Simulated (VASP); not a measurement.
# CaBe (Pm-3m) in VASP: a series of runs

Runs on CaBe. Level: PBEsol. Tasks: single point, relaxation of cell and atoms.

Program: VASP 6.6.1. These are calculated values, not measurements. Logs are shortened: lines on timing, memory, paths and dates and some standing lists are left out, and cuts for length are marked.

## (1) The cell of the first run

The structure is cubic, space group Pm-3m (No. 221). The conventional cell has a = 3.497 Å, b = 3.497 Å, c = 3.497 Å, α = 90.00°, β = 90.00°, γ = 90.00°. Ca (site symmetry m-3m) has 8 Be at 3.03 Å and 6 Ca at 3.50 Å within 4.0 Å. Within 4.0 Å of Be (site symmetry m-3m) lie 8 Ca at 3.03 Å and 6 Be at 3.50 Å.

## (2) Single point, PBEsol

Contents of INCAR:

```
SYSTEM = CaBe
PREC = Accurate ; ENCUT = 520
EDIFF = 1E-6 ; ISMEAR = 0
SIGMA = 0.05 ; LREAL = .FALSE.
LASPH = .TRUE. ; NELM = 80
ALGO = Normal ; ISIF = 2
LWAVE = .FALSE. ; LCHARG = .FALSE.
GGA = PS ; NBANDS = 13
```

Contents of KPOINTS:

```
regular mesh
0
G
  7 7 7
  0 0 0
```

Contents of POSCAR:

```
CaBe
1.0
    3.4967634538      0.0000000000      0.0000000000
    0.0000000000      3.4967634538      0.0000000000
    0.0000000000      0.0000000000      3.4967634538
Ca Be
1 1
Direct
    0.0000000000      0.0000000000      0.0000000000
    0.5000000000      0.5000000000      0.5000000000
```

Potentials or basis: VASP PAW PBE potentials, release 64 (Ca_sv, Be).

Launch:

```console
$ cat potpaw_PBE.64/Ca_sv/POTCAR potpaw_PBE.64/Be/POTCAR > POTCAR
$ mpirun -np 1 vasp_std > vasp.out
```

OUTCAR:

```text
SYSTEM = CaBe
   PREC = Accurate
   ENCUT = 520
   EDIFF = 1E-6
   ISMEAR = 0
   LREAL = .FALSE.
   LASPH = .TRUE.
   NELM = 80
   ISIF = 2
   GGA = PS

 ion  position               nearest neighbor table
   1  0.000  0.000  0.000-
   2  0.500  0.500  0.500-

  LATTYP: Found a simple cubic cell.
 ALAT       =     3.4967634538

  Lattice vectors:

 A1 = (   3.4967634538,   0.0000000000,   0.0000000000)
 A2 = (   0.0000000000,   3.4967634538,   0.0000000000)
 A3 = (   0.0000000000,   0.0000000000,   3.4967634538)

Analysis of symmetry for initial positions (statically):
=====================================================================
 Subroutine PRICEL returns:
 Original cell was already a primitive cell.

 Routine SETGRP: Setting up the symmetry group for a
 simple cubic supercell.

 Subroutine GETGRP returns: Found 48 space group operations
 (whereof 48 operations were pure point group operations)
 out of a pool of 48 trial point group operations.

The static configuration has the point symmetry O_h .

Analysis of symmetry for dynamics (positions and initial velocities):
=====================================================================
 Subroutine PRICEL returns:
 Original cell was already a primitive cell.

 Routine SETGRP: Setting up the symmetry group for a
 simple cubic supercell.

 Subroutine GETGRP returns: Found 48 space group operations
 (whereof 48 operations were pure point group operations)
 out of a pool of 48 trial point group operations.

The dynamic configuration has the point symmetry O_h .

 Subroutine INISYM returns: Found 48 space group operations
 (whereof 48 operations are pure point group operations),
 and found     1 'primitive' translations

----------------------------------------------------------------------------------------

                                     Primitive cell

  volume of cell :      42.7562

  direct lattice vectors                    reciprocal lattice vectors
     3.496763454  0.000000000  0.000000000     0.285978738  0.000000000  0.000000000
     0.000000000  3.496763454  0.000000000     0.000000000  0.285978738  0.000000000
     0.000000000  0.000000000  3.496763454     0.000000000  0.000000000  0.285978738

  length of vectors
     3.496763454  3.496763454  3.496763454     0.285978738  0.285978738  0.285978738

  position of ions in fractional coordinates (direct lattice)
     0.000000000  0.000000000  0.000000000
     0.500000000  0.500000000  0.500000000

  ion indices of the primitive-cell ions
   primitive index   ion index
                 1           1
                 2           2

----------------------------------------------------------------------------------------

 KPOINTS: regular mesh

Automatic generation of k-mesh.
 Grid dimensions read from file:
 generate k-points for:    7    7    7

 Generating k-lattice:

  Cartesian coordinates                     Fractional coordinates (reciprocal lattice)
     0.040854105  0.000000000  0.000000000     0.142857143  0.000000000  0.000000000
     0.000000000  0.040854105  0.000000000     0.000000000  0.142857143  0.000000000
     0.000000000  0.000000000  0.040854105     0.000000000  0.000000000  0.142857143

  Length of vectors
     0.040854105  0.040854105  0.040854105

  Shift w.r.t. Gamma in fractional coordinates (k-lattice)
     0.000000000  0.000000000  0.000000000

 Subroutine IBZKPT returns following result:
 ===========================================

 Found     20 irreducible k-points:

 Following reciprocal coordinates:
            Coordinates               Weight
  0.000000  0.000000  0.000000      1.000000
  0.142857  0.000000  0.000000      6.000000
  0.285714  0.000000  0.000000      6.000000
  0.428571  0.000000  0.000000      6.000000
  0.142857  0.142857  0.000000     12.000000
  0.285714  0.142857  0.000000     24.000000
[... 12 lines left out ...]
  0.428571  0.428571  0.285714     24.000000
  0.428571  0.428571  0.428571      8.000000
   k-points           NKPTS =     20   k-points in BZ     NKDIM =     20   number of bands    NBANDS=     13
   number of dos      NEDOS =    301   number of ions     NIONS =      2
   total plane-waves  NPLWV =  21952
   dimension x,y,z NGX =    28 NGY =   28 NGZ =   28
   dimension x,y,z NGXF=    56 NGYF=   56 NGZF=   56
   ions per type =               1   1
   NGX,Y,Z   is equivalent  to a cutoff of  13.31, 13.31, 13.31 a.u.
   NGXF,Y,Z  is equivalent  to a cutoff of  26.62, 26.62, 26.62 a.u.
 SYSTEM =  CaBe
   PREC   = accura    normal or accurate (medium, high low for compatibility)
   ISTART =      0    job   : 0-new  1-cont  2-samecut
   ICHARG =      2    charge: 1-file 2-atom 10-const
   ISPIN  =      1    spin polarized calculation?
   LNONCOLLINEAR =      F non collinear calculations
   LSORBIT =      F    spin-orbit coupling
   LASPH  =      T    aspherical Exc in radial PAW
   ENCUT  =  520.0 eV  38.22 Ry    6.18 a.u.   6.50  6.50  6.50*2*pi/ulx,y,z
   NELM   =     80;   NELMIN=  2; NELMDL= -5     # of ELM steps
   EDIFF  = 0.1E-05   stopping-criterion for ELM
   LREAL  =      F    real-space projection
   EDIFFG = 0.1E-04   stopping-criterion for IOM
   NSW    =      0    number of steps for IOM
   IBRION =     -1    ionic relax: 0-MD 1-quasi-New 2-CG
   NFREE  =      0    steps in history (QN), initial steepest desc. (CG)
   ISIF   =      2    stress and relaxation
   ISYM   =      2    0-nonsym 1-usesym 2-fastsym
   POTIM  = 0.5000    time-step for ionic-motion
   TEBEG  =    0.0;   TEEND  =   0.0 temperature during run
   PSTRESS=    0.0 pullay stress
   NELECT =      12.0000    total number of electrons
   NUPDOWN=      -1.0000    fix difference up-down
   EMIN   =  10.00;   EMAX   =-10.00  energy-range for DOS
   EFERMI =   0.00;   METHOD = LEGACY
   ISMEAR =     0;   SIGMA  =   0.05  broadening in eV -4-tet -1-fermi 0-gaus
   EFERMI_NEDOS =   21; number of points for ismear=-14 and -15
   IALGO  =     38    algorithm
   IMIX   =      4    mixing-type and parameters
     AMIX     =   0.40;   BMIX     =  1.00
     AMIX_MAG =   1.60;   BMIX_MAG =  1.00
  volume/ion in A,a.u.               =      21.38       144.27
  Fermi-wavevector in a.u.,A,eV,Ry     =   1.071854  2.025510 15.631341  1.148871
  Thomas-Fermi vector in A             =   2.207607
   LORBIT       =      0    0 simple, 1 ext, 2 COOP (PROOUT), +10 PAW based schemes
   GGA     = PS    functional components
   LHFCALC =     F    Hartree Fock is set to
   AEXX    =    0.0000 exact exchange contribution
   IVDW    =     0    specifies the selected vdW correction
   LEPSILON=     F    determine dielectric tensor
   LRPA    =     F    only Hartree local field effects (RPA)
 non-spin polarized calculation
 Gauss-broadening in eV      SIGMA  =   0.05
  energy-cutoff  :      520.00
  volume of cell :       42.76
 maximum number of plane-waves:      1189
 NGX is ok and might be reduce to    28
   NGX = 13   NGY = 13   NGZ = 13

 number of electron      11.9999998 magnetization

 Free energy of the ion-electron system (eV)
  ---------------------------------------------------
  ext. energy  EPLUGINS =         0.00000000
  ---------------------------------------------------
  free energy    TOTEN  =        -5.28807226 eV

  energy without entropy =       -5.28711364  energy(sigma->0) =       -5.28759295

 E-fermi :   2.8629     XC(G=0):  -9.0617

 val. band max:        2.7383548443   @ k =   0.2857   0.1429   0.1429
 cond. band min:       2.8914042898   @ k =   0.2857   0.2857   0.0000
 fundamental gap:      0.1530494455
 Fermi energy:         2.8628987319

 k-point     1 :       0.0000    0.0000    0.0000
  band No.  band energies     occupation
      1     -37.5011      2.00000
      2     -18.5109      2.00000
      3     -18.5109      2.00000
      4     -18.5109      2.00000
      5      -2.8056      2.00000
      6       4.4081      0.00000
      7       4.4081      0.00000
      8       6.8335      0.00000
      9       6.8335      0.00000
     10       6.8335      0.00000
     11       8.2034      0.00000
     12       8.2034      0.00000
     13       8.2034      0.00000

 k-point     2 :       0.1429    0.0000    0.0000
  band No.  band energies     occupation
      1     -37.4971      2.00000
      2     -18.5606      2.00000
      3     -18.5063      2.00000
      4     -18.5063      2.00000
      5      -2.5428      2.00000
      6       3.8546      0.00000
      7       4.5396      0.00000
      8       6.3684      0.00000
      9       6.3684      0.00000
     10       6.9925      0.00000
     11       8.2408      0.00000
     12       8.7977      0.00000
     13       8.7977      0.00000

 k-point     3 :       0.2857    0.0000    0.0000
  band No.  band energies     occupation
      1     -37.4879      2.00000
      2     -18.6704      2.00000
      3     -18.4960      2.00000
      4     -18.4960      2.00000
      5      -1.7938      2.00000
      6       2.4466      2.00000
      7       4.8724      0.00000
      8       5.7410      0.00000
      9       5.7410      0.00000
     10       7.8001      0.00000
     11       8.3267      0.00000
     12       9.8613      0.00000
     13       9.8613      0.00000
[... 241 lines left out ...]
 k-point    19 :       0.4286    0.4286    0.2857
  band No.  band energies     occupation
      1     -37.4482      2.00000
      2     -18.6985      2.00000
      3     -18.6968      2.00000
      4     -18.6082      2.00000
      5       0.9907      2.00000
      6       2.3214      2.00000
      7       2.3388      2.00000
      8       5.5962      0.00000
      9       6.1459      0.00000
     10       7.3623      0.00000
     11       7.4114      0.00000
     12       9.3937      0.00000
     13      10.5575      0.00000

 k-point    20 :       0.4286    0.4286    0.4286
  band No.  band energies     occupation
      1     -37.4413      2.00000
      2     -18.6869      2.00000
      3     -18.6844      2.00000
      4     -18.6844      2.00000
      5       1.5487      2.00000
      6       2.1301      2.00000
      7       2.1301      2.00000
      8       4.7081      0.00000
      9       7.4528      0.00000
     10       7.6248      0.00000
     11       7.6248      0.00000
     12       9.7718      0.00000
     13       9.7718      0.00000

------------------------ aborting loop because EDIFF is reached ----------------------------------------

  FORCE on cell =-STRESS in cart. coord.  units (eV):
  Direction    XX          YY          ZZ          XY          YZ          ZX
  --------------------------------------------------------------------------------------
  -------------------------------------------------------------------------------------
  Total        0.0229856      0.0229856      0.0229856      0.0000000      0.0000000      0.0000000
  in kB        0.8613277      0.8613277      0.8613277      0.0000000      0.0000000      0.0000000
  external PRESSURE =       0.8613277 kB  Pullay stress =       0.0000000 kB

 VOLUME and BASIS-vectors are now :
 -----------------------------------------------------------------------------
  energy-cutoff  :      520.00
  volume of cell :       42.76
      direct lattice vectors                 reciprocal lattice vectors
     3.496763454  0.000000000  0.000000000     0.285978738  0.000000000  0.000000000
     0.000000000  3.496763454  0.000000000     0.000000000  0.285978738  0.000000000
     0.000000000  0.000000000  3.496763454     0.000000000  0.000000000  0.285978738

 POSITION                                       TOTAL-FORCE (eV/Angst)
 -----------------------------------------------------------------------------------
      0.00000      0.00000      0.00000         0.000000      0.000000      0.000000
      1.74838      1.74838      1.74838         0.000000      0.000000      0.000000
 -----------------------------------------------------------------------------------
    total drift:                               -0.000000     -0.000000     -0.000000

  FREE ENERGIE OF THE ION-ELECTRON SYSTEM (eV)
  ---------------------------------------------------
  free  energy   TOTEN  =        -5.2880722569 eV

  energy  without entropy=       -5.2871136442  energy(sigma->0) =       -5.28759295
```

Run time: 6.3 s. Hardware: 1 thread of Intel Xeon 6975P-C (Granite Rapids), shared host; peak memory 0.15 GiB.

What came out:

| Property | Result |
| --- | --- |
| Free energy | -5.2881 eV |
| Pressure | 0.1 GPa |
| Band gap on the k mesh | zero (band 6 reaches 4.41 eV, above the bottom of band 7 at 2.13 eV) |

Caveat: the PAW data sets were made with another functional, which shifts forces and pressure a little.

## (3) Single point, PBEsol

This run uses another cell than the first one, of 21.16 Å³/atom, 0.990 times its volume.

Contents of INCAR:

```
ALGO = Normal
EDIFF = 1E-7
ENCUT = 520
GGA = PS
ISIF = 2
ISMEAR = 0
LASPH = T
LCHARG = F
LREAL = F
LWAVE = F
NBANDS = 13
NELM = 80
PREC = Accurate
SIGMA = 0.05
```

Contents of KPOINTS:

```
k-points
0
Gamma
  7 7 7
```

Contents of POSCAR:

```
CaBe
1.0
    3.4850685054      0.0000000000      0.0000000000
    0.0000000000      3.4850685054      0.0000000000
    0.0000000000      0.0000000000      3.4850685054
Ca Be
1 1
Direct
    0.0000000000      0.0000000000      0.0000000000
    0.5000000000      0.5000000000      0.5000000000
```

Potentials or basis: VASP PAW PBE potentials, release 64 (Ca_sv, Be).

Launch:

```console
$ cat potpaw_PBE.64/Ca_sv/POTCAR potpaw_PBE.64/Be/POTCAR > POTCAR
$ mpirun -np 1 vasp_std > vasp.out
```

Wall time 6.3 s (1 thread of Intel Xeon 6975P-C (Granite Rapids), shared host); peak memory 0.15 GiB.

The run converged. Its results:

| Item | Value |
| --- | --- |
| Free energy | -5.2872 eV |
| Pressure | 0.5 GPa |
| Band gap on the k mesh | zero (band 6 reaches 4.45 eV, above the bottom of band 7 at 2.16 eV) |

Levels at points of the mesh, in eV from the Fermi level:
```csv
k point,band 3,band 4,band 5,band 6,band 7,band 8,band 9,band 10
"(0.00, 0.00, 0.00)",-21.34,-21.34,-5.69,1.55,1.55,4.01,4.01,4.01
```

Caveat: the PAW data sets were made with another functional, which shifts forces and pressure a little.

## (4) Single point, PBEsol

Contents of INCAR:

```
PREC     = Accurate       # precision mode
ENCUT    = 520            # plane-wave cutoff, eV
EDIFF    = 1E-6           # SCF threshold, eV
ISMEAR   = 0              # smearing method
SIGMA    = 0.05           # smearing width, eV
LREAL    = F              # projectors in reciprocal space
LASPH    = T              # aspherical terms in the spheres
NELM     = 100            # most SCF steps
ALGO     = Normal         # electronic algorithm
ISIF     = 2              # what is computed and relaxed
LWAVE    = F              # write WAVECAR
LCHARG   = F              # write CHGCAR
GGA      = PS             # functional
NBANDS   = 13             # bands
```

Contents of KPOINTS:

```
Automatic mesh
0
Gamma
  6 6 6
```

Contents of POSCAR:

```
CaBe
1.0
    3.4967634538      0.0000000000      0.0000000000
    0.0000000000      3.4967634538      0.0000000000
    0.0000000000      0.0000000000      3.4967634538
Ca Be
1 1
Direct
    0.0000000000      0.0000000000      0.0000000000
    0.5000000000      0.5000000000      0.5000000000
```

Potentials or basis: VASP PAW PBE potentials, release 64 (Ca_sv, Be).

Launch:

```console
$ cat potpaw_PBE.64/Ca_sv/POTCAR potpaw_PBE.64/Be/POTCAR > POTCAR
$ mpirun -np 1 vasp_std > vasp.out
```

OUTCAR:

```text
PREC = Accurate
   ENCUT = 520
   EDIFF = 1E-6
   ISMEAR = 0
   LREAL = F
   LASPH = T
   NELM = 100
   ISIF = 2
   GGA = PS

 ion  position               nearest neighbor table
   1  0.000  0.000  0.000-
   2  0.500  0.500  0.500-

  LATTYP: Found a simple cubic cell.
 ALAT       =     3.4967634538

  Lattice vectors:

 A1 = (   3.4967634538,   0.0000000000,   0.0000000000)
[... 497 lines left out ...]
     12       9.3106      0.00000
     13       9.3106      0.00000

------------------------ aborting loop because EDIFF is reached ----------------------------------------

  FORCE on cell =-STRESS in cart. coord.  units (eV):
  Direction    XX          YY          ZZ          XY          YZ          ZX
  --------------------------------------------------------------------------------------
  -------------------------------------------------------------------------------------
  Total       -0.1475183     -0.1475183     -0.1475183      0.0000000      0.0000000     -0.0000000
  in kB       -5.5278698     -5.5278698     -5.5278698      0.0000000      0.0000000     -0.0000000
  external PRESSURE =      -5.5278698 kB  Pullay stress =       0.0000000 kB

 VOLUME and BASIS-vectors are now :
 -----------------------------------------------------------------------------
  energy-cutoff  :      520.00
  volume of cell :       42.76
      direct lattice vectors                 reciprocal lattice vectors
     3.496763454  0.000000000  0.000000000     0.285978738  0.000000000  0.000000000
     0.000000000  3.496763454  0.000000000     0.000000000  0.285978738  0.000000000
     0.000000000  0.000000000  3.496763454     0.000000000  0.000000000  0.285978738

 POSITION                                       TOTAL-FORCE (eV/Angst)
 -----------------------------------------------------------------------------------
      0.00000      0.00000      0.00000         0.000000      0.000000      0.000000
      1.74838      1.74838      1.74838         0.000000      0.000000      0.000000
 -----------------------------------------------------------------------------------
    total drift:                               -0.000000     -0.000000     -0.000000

  FREE ENERGIE OF THE ION-ELECTRON SYSTEM (eV)
  ---------------------------------------------------
  free  energy   TOTEN  =        -5.2712635745 eV

  energy  without entropy=       -5.2680606293  energy(sigma->0) =       -5.26966210
```

stdout:

```text
POSCAR found type information on POSCAR CaBe
 POSCAR found :  2 types and       2 ions
 scaLAPACK will be used
 -----------------------------------------------------------------------------
|                                                                             |
|                                                                             |
|     You enforced a specific xc type in the INCAR file but a different       |
|     I HOPE YOU KNOW WHAT YOU ARE DOING!                                     |
|                                                                             |
 -----------------------------------------------------------------------------

 LDA part: xc-table for (Slater+PW92), standard interpolation
 POSCAR, INCAR and KPOINTS ok, starting setup
 FFT: planning ... GRIDC
 FFT: planning ... GRID_SOFT
 FFT: planning ... GRID
 WAVECAR not read
 entering main loop
```

Wall time 4.9 s (1 thread of Intel Xeon 6975P-C (Granite Rapids), shared host); peak memory 0.16 GiB.

What came out:

```yaml
Free_energy: -5.2713 eV
Pressure: -0.6 GPa
Band_gap_on_the_k_mesh: zero (band 6 reaches 4.43 eV, above the bottom of band 7 at 2.00 eV)
```

Caveat: the PAW data sets were made with another functional, which shifts forces and pressure a little.

(Continued in part 2 of 2.)
